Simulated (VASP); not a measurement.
Data:

```xyz
2
Lattice="0.0000 2.7846 2.7846 2.7846 0.0000 2.7846 2.7846 2.7846 0.0000" Properties=species:S:1:pos:R:3 pbc="T T T"
Mg     0.1200     0.0500     0.0000
Se     2.7846     2.7846     2.7846
```

All values below come from PBE GGA, VASP's PBE PAW potentials (set 64) (plane waves; VASP 6.6.1). Settings: 400 eV cut-off, 6×6×6 Γ-centred mesh, Gaussian smearing of 0.050 eV, potentials Mg Se.

Question: The ions are relaxed. Give the cell that the relaxation ends in.

Answer: 
```xyz
2
Lattice="0.0000 2.7846 2.7846 2.7846 0.0000 2.7846 2.7846 2.7846 0.0000" Properties=species:S:1:pos:R:3 pbc="T T T"
Mg     0.0596     2.8123     2.7846
Se     2.8450     2.8069     2.7846
```
Space group Fm-3m (225), at a tolerance of 0.03 Å.

Question: How much energy does the relaxation gain?

Answer: The energy (σ→0) changes by -7.0 meV/atom, in 5 ionic steps.

The compound is MgSe in the rock salt structure. In the starting cell atoms are displaced from their ideal sites. This run relaxes the ions in a fixed cell. Symmetry was kept, so distortions that lower it aren't found.
